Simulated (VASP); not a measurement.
These are HSE06 screened hybrid, VASP's PBE PAW potentials (set 64) (plane waves; VASP) values and carry that method's errors.

VASP ran on this input.

POSCAR:
```
EuO
1
    0.0000000000     2.4888842370     2.4888842370
    2.4888842370     0.0000000000     2.4888842370
    2.4888842370     2.4888842370     0.0000000000
Eu O
1 1
Direct
  0.0000000000   0.0000000000   0.0000000000
  0.5000000000   0.5000000000   0.5000000000
```

KPOINTS:
```
Automatic mesh
0
Gamma
8 8 8
0 0 0
```

KPOINTS_OPT:
```
named points and PBE's band edges
7
Reciprocal
  0.000000   0.000000   0.000000 1 ! GAMMA
  0.500000   0.000000   0.500000 1 ! X
  0.500000   0.500000   0.500000 1 ! L
  0.500000   0.250000   0.750000 1 ! W
  0.375000   0.375000   0.750000 1 ! K
  0.625000   0.250000   0.625000 1 ! U
  0.464290   0.000000   0.464290 1 ! near an edge
```

INCAR:
```
PREC=Accurate
HFSCREEN=0.2   # 1/Angstrom
NELM=60   # most electronic steps
LWAVE=.FALSE.
SIGMA=0.05
LCHARG=.FALSE.
AEXX=0.25
ISIF=2
LHFCALC=.TRUE.
ISMEAR=0   # Gaussian
GGA=PE   # PBE
SYSTEM=EuO
EDIFF=1E-6   # SCF stop (eV)
ENCUT=520   # plane-wave cut-off (eV)
ISYM=3
LMAXMIX=6
ALGO=Normal   # blocked Davidson
LREAL=.FALSE.   # projection in real space or not
PRECFOCK=Fast
LASPH=.TRUE.   # aspherical one-centre terms
```

POTCAR, in this order: Eu_2 O (PBE.64 set). Program: vasp_std. Read from the step before: WAVECAR.

The 4f electrons are frozen in the core of the lanthanide potential, so 4f levels, which can set the real gap, and their magnetism are missing.

### Question
Estimate the energy per atom (σ→0), pressure, band gap (over the mesh, the named points and PBE's band edges).

### Answer

The energy per atom (σ→0) is -7.760 eV/atom. The band gap (over the mesh, the named points and PBE's band edges) is 4.12 eV. The pressure comes out as -3.89 GPa.

**OSZICAR**
```
...
DAV:   4    -0.155199002887E+02    0.24896E-03   -0.16236E-04   963   0.162E-01    0.168E-01
DAV:   5    -0.155198142204E+02    0.86068E-04   -0.11156E-04   761   0.108E-01    0.843E-02
DAV:   6    -0.155197883532E+02    0.25867E-04   -0.11697E-05  1029   0.505E-02    0.496E-02
DAV:   7    -0.155197822401E+02    0.61132E-05   -0.66626E-06  1024   0.323E-02    0.328E-02
DAV:   8    -0.155197794554E+02    0.27847E-05   -0.13415E-06   384   0.174E-02    0.199E-02
DAV:   9    -0.155197794728E+02   -0.17351E-07   -0.95375E-07   501   0.178E-02
   1 F= -.15519779E+02 E0= -.15519779E+02  d E =-.893721E-20
       N       E                     dE             ncg
```

The compound is EuO in the rock salt structure. It was relaxed first with PBE, not HSE06, which changed the volume by -9 %; the pressure is that of HSE06 at this PBE geometry.
